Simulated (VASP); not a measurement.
All values below come from PBEsol GGA, VASP's PBE PAW potentials (set 64) (plane waves; VASP).

A VASP calculation is set up with these files.

### POSCAR
```
Eu
1
   -2.1910558351     2.1910558351     2.1480939560
    2.1910558351    -2.1910558351     2.1480939560
    2.1051320769     2.1051320769    -2.1480939560
Eu
1
Direct
  0.0000000000   0.0000000000   0.0000000000
```

KPOINTS:
```
K-points
0
G
12 12 12
```

**INCAR**
```
SYSTEM = Eu
PREC = Accurate
ENCUT = 480
EDIFF = 1E-7
NELM = 100
ALGO = Normal
LREAL = .FALSE.
LASPH = .TRUE.
ISMEAR = 1
SIGMA = 0.1
GGA = PS
LMAXMIX = 6
LWAVE = .FALSE.
LCHARG = .FALSE.
ISIF = 2
```

POTCAR, in this order: Eu_2 (PBE.64 set). Program: vasp_std.

The resulting files:

File OSZICAR:
```
       N       E                     dE             d eps       ncg     rms          rms(c)
DAV:   1     0.936144480688E+01    0.93614E+01   -0.37537E+03  4608   0.789E+02
DAV:   2    -0.197377513375E+01   -0.11335E+02   -0.11148E+02  6440   0.107E+02
DAV:   3    -0.213420199389E+01   -0.16043E+00   -0.15022E+00  5840   0.933E+00
DAV:   4    -0.213588927558E+01   -0.16873E-02   -0.16864E-02  7400   0.134E+00
DAV:   5    -0.213589392600E+01   -0.46504E-05   -0.46501E-05  5984   0.505E-02    0.745E+00
DAV:   6    -0.215097689641E+01   -0.15083E-01   -0.12031E-03  7040   0.452E-01    0.444E+00
DAV:   7    -0.215997477021E+01   -0.89979E-02   -0.26504E-03  6592   0.638E-01    0.566E-02
DAV:   8    -0.215995020745E+01    0.24563E-04   -0.95652E-05  7344   0.894E-02    0.179E-02
DAV:   9    -0.215995024371E+01   -0.36265E-07   -0.82283E-06  7512   0.274E-02    0.568E-03
DAV:  10    -0.215994977942E+01    0.46429E-06   -0.97442E-07  6936   0.760E-03    0.160E-03
DAV:  11    -0.215994983983E+01   -0.60413E-07   -0.32964E-08  3240   0.167E-03
   1 F= -.21599498E+01 E0= -.21599002E+01  d E =-.148955E-03
```

**OUTCAR**
```
------------------------ aborting loop because EDIFF is reached ----------------------------------------
  FORCE on cell =-STRESS in cart. coord.  units (eV):
  Direction    XX          YY          ZZ          XY          YZ          ZX
  --------------------------------------------------------------------------------------
  Total        0.0293040      0.0293040      0.0443292      0.1875991      0.0000000      0.0000000
  in kB        1.1846556      1.1846556      1.7920657      7.5839449      0.0000000      0.0000000
  external PRESSURE =       1.3871256 kB  Pullay stress =       0.0000000 kB
  volume of cell :       39.63
      direct lattice vectors                 reciprocal lattice vectors
    -2.191055835  2.191055835  2.148093956     0.004657153  0.232857636  0.232764493
     2.191055835 -2.191055835  2.148093956     0.232857636  0.004657153  0.232764493
     2.105132077  2.105132077 -2.148093956     0.237514788  0.237514788  0.000000000
 POSITION                                       TOTAL-FORCE (eV/Angst)
 -----------------------------------------------------------------------------------
      0.00000      0.00000      0.00000         0.000000     -0.000000     -0.000000
 -----------------------------------------------------------------------------------
    total drift:                                0.000000     -0.000000      0.000000
  FREE ENERGIE OF THE ION-ELECTRON SYSTEM (eV)
  ---------------------------------------------------
  free  energy   TOTEN  =        -2.1599498398 eV

  energy  without entropy=       -2.1598008852  energy(sigma->0) =       -2.15990019
```
(Selected blocks of OUTCAR.)

OUTCAR:
```
 val. band max:        1.9957134443   @ k =  -0.3333  -0.4167   0.2500

 cond. band min:       2.0093577840   @ k =  -0.2500   0.5000   0.3333


 Fermi energy:         2.0010678351

 k-point     1 :       0.0000    0.0000    0.0000
  band No.  band energies     occupation
      1     -16.3502      2.00000
      2     -16.3318      2.00000
      3     -16.3172      2.00000
      4      -1.9615      2.00000
      5       4.4430      0.00000
      6       4.6025      0.00000
      7       4.8375      0.00000
      8       6.5544      0.00000

 k-point     2 :       0.0833   -0.0000    0.0000
  band No.  band energies     occupation
      1     -16.3813      2.00000
      2     -16.3524      2.00000
      3     -16.3260      2.00000
      4      -1.7824      2.00000
      5       4.3807      0.00000
      6       4.5783      0.00000
      7       4.8707      0.00000
      8       6.3232      0.00000

 k-point     3 :       0.1667    0.0000    0.0000
  band No.  band energies     occupation
      1     -16.5026      2.00000
      2     -16.3886      2.00000
      3     -16.3305      2.00000
      4      -1.2792      2.00000
      5       4.0864      0.00000
      6       4.2056      0.00000
      7       5.3430      0.00000
      8       6.1067      0.00000

 k-point     4 :       0.2500   -0.0000    0.0000
  band No.  band energies     occupation
      1     -16.6659      2.00000
      2     -16.4376      2.00000
      3     -16.3326      2.00000
      4      -0.5596      2.00000
      5       3.6482     -0.00000
      6       3.7041     -0.00000
      7       6.1746      0.00000
      8       6.2366      0.00000

 k-point     5 :       0.3333   -0.0000    0.0000
  band No.  band energies     occupation
      1     -16.8227      2.00000
      2     -16.4862      2.00000
      3     -16.3340      2.00000
      4       0.1681      2.00000
      5       3.3003     -0.00000
      6       3.3713     -0.00000
      7       6.4706      0.00000
...
```

The 4f electrons are frozen in the core of the lanthanide potential, so the 4f levels and their magnetism are missing from this metal.

The compound is Eu in the bcc structure. This cell was strained or had an atom moved on purpose.
